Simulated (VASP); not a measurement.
Runs of VASP 6.6.1 on TeOs. All rows change the cell; the cell of one of them follows. It takes space group P4/mmm (No. 123, tetragonal). Conventional cell: a = 3.218 Å, b = 3.218 Å, c = 3.551 Å, α = 90.00°, β = 90.00°, γ = 90.00°. Around Te (site symmetry 4/mmm) lie 8 Os at 2.89 Å and 4 Te at 3.22 Å. Os (site symmetry 4/mmm) is surrounded by 8 Te at 2.89 Å and 4 Os at 3.22 Å. The cell was built by a generator and needn't be a form met in nature.

```tsv
task	cell	k mesh	cutoff (eV)	mesh quality	gap on the mesh (eV)	pressure (GPa)	relaxed volume (Å³/atom)
single point	species swapped into the VRu type (P4/mmm, No. 123)	6 × 6 × 6	520	not flagged	none	0.1	-
single point	species swapped into the VRu type (P4/mmm, No. 123)	6 × 6 × 4	520	coarse	none	0.0	-
relaxation of cell and atoms	relaxed from: species swapped into the VRu type (P4/mmm, No. 123)	6 × 6 × 6	600	not flagged	none	0.0	18.40
relaxation of cell and atoms	relaxed from: species swapped into the VRu type (P4/mmm, No. 123)	6 × 6 × 4	600	coarse	none	-0.1	(a)
```

Alike in all rows: level PBE; potentials or basis VASP PAW PBE potentials, release 64 (Te, Os); no spin polarisation; smearing gaussian 0.1 eV.

Problem. Fill in the values left out.

Solution. (a) 18.48.

Caveats: some runs use coarse meshes; the volume moved by over 15 % at a fixed basis, so the end points are rough (some runs).

A k mesh can miss the band edges, and the runs leave out spin-orbit coupling on Os, Te.

A gap of «none» marks a metal or a gap under the smearing width.

Wall times with 2 atoms in the input: PBE single point (2 runs), 7.4 to 9 s each; PBE cell relaxation (2 runs), 40 to 86 s each. They ran on one MPI rank of AMD EPYC 9R45 (Zen 5). Launch command: `mpirun -np 1 vasp_std > vasp.out`. This isn't a like-for-like benchmark. The hosts were shared, so the times are rough.
